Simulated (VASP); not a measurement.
A run of VASP 6.6.1 is set up as follows.

The input INCAR:

```
SYSTEM = MoSeS
PREC     = Accurate       ! precision mode
ENCUT    = 520            ! plane-wave cutoff, eV
EDIFF    = 1E-6           ! SCF threshold, eV
ISMEAR   = 0              ! smearing method
SIGMA    = 0.04           ! smearing width, eV
LREAL    = .False.        ! projectors in reciprocal space
LASPH    = .True.         ! aspherical terms in the spheres
NELM     = 100            ! most SCF steps
ALGO     = Normal         ! electronic algorithm
ISIF     = 2              ! what is computed and relaxed
LWAVE    = .False.        ! write WAVECAR
LCHARG   = .False.        ! write CHGCAR
LDIPOL   = .True.       
IDIPOL   = 3            
DIPOL    = 0.5 0.5 0.617
GGA      = PS             ! functional
IVDW     = 12             ! dispersion correction
NBANDS   = 20             ! bands
```

The input KPOINTS:

```
Automatic mesh
0
Gamma
  12 12 1
  0 0 0
```

File POSCAR:

```
MoSeS
1.0
    3.1756097327      0.0000000000      0.0000000000
   -1.5878048663      2.7501587011      0.0000000000
    0.0000000000      0.0000000000     24.5200000000
S Mo Se
1 1 1
Direct
    0.0000000000      0.0000000000      0.5519639591
    0.3333333333      0.6666666667      0.6141282534
    0.0000000000      0.0000000000      0.6836489474
```

Potentials or basis: VASP PAW PBE potentials, release 64 (S, Mo_sv, Se).

Command:

```bash
$ cat potpaw_PBE.64/S/POTCAR potpaw_PBE.64/Mo_sv/POTCAR potpaw_PBE.64/Se/POTCAR > POTCAR
$ mpirun -np 1 vasp_std > vasp.out
```

**Question.** Estimate the dispersion energy per atom.

**Answer.** -0.271 eV.

**Question.** Predict the band gap on the k mesh.

**Answer.** 1.73 eV, indirect (least direct gap 1.80 eV).

**Question.** What does it give for the largest force?

**Answer.** 0.123 eV/Å.

Forces on the atoms (eV/Å):
```
S    0.000  0.000 -0.123
Mo   0.000  0.000  0.070
Se   0.000  0.000  0.053
```

Caveat: the PAW data sets were made with another functional, which shifts forces and pressure a little. A hybrid or GW would open this gap; PBEsol tends to underestimate it.

The PBEsol+D3(BJ) single point behind this (3 atoms in its input) took 94 s (wall time) on one MPI rank of Intel Xeon Platinum 8488C (Sapphire Rapids). The host was shared with other jobs, which can slow a run.
